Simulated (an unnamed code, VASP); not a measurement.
## Two plane-wave programs on CaAs2

```
CELL_PARAMETERS angstrom
2.66636 0.00000 0.00000
0.00000 3.85978 0.00000
0.00000 0.00000 5.33271
ATOMIC_POSITIONS crystal
Ca 0.00000 0.50000 0.50000
As 0.50000 0.00000 0.75000
As 0.50000 0.00000 0.25000
```

Alike in both runs: task relaxation of cell and atoms; functional PBE; k mesh 6 × 4 × 4; occupations gaussian, width 0.1 eV; no spin polarisation.

```csv
,VASP,unnamed code
version,VASP 6.6.1,unnamed code
potentials or method,"VASP PAW PBE potentials, release 64 (Ca_sv, As)","scalar-relativistic, plane waves, PAW"
plane-wave cutoff (eV),600,420
valence electrons in the cell,20,40
```

|  | VASP | unnamed code | unnamed code less VASP |
| --- | --- | --- | --- |
| gap on the k mesh at the Fermi level, each at its own relaxed structure (eV) | none | none | - |
| relaxed volume (Å³/atom) | 24.84 | 24.74 | -0.094 |
| relaxed cell length with the largest relative difference (Å) | 4.439 | 4.396 | -0.0426 |
| energy change over the relaxation (meV/atom) | -634 | -619 | +15.8 |

A gap of «none» marks a metal or a gap that the smearing closes. The two sets of potentials don't hold the same shells in valence.

Caveats: the k mesh is coarse (spacing up to 0.41 Å⁻¹), so the values aren't converged; the volume moved by over 15 %.

Cost of the runs:

- unnamed code: 30 s of wall time on 1 thread of an Intel Xeon Platinum 8259CL (Skylake/Cascade Lake), started by `dft run input.yaml --threads 1 --pin off --max-ram 2048MiB --backend cpu --events-out ev --progress --plain --runs-dir out`.

Each time is that of a single run on a shared host, so it is rough. The unnamed code's time covers its whole relaxation, of 9 steps. The unnamed code was a development build. These times show the scale of the cost.
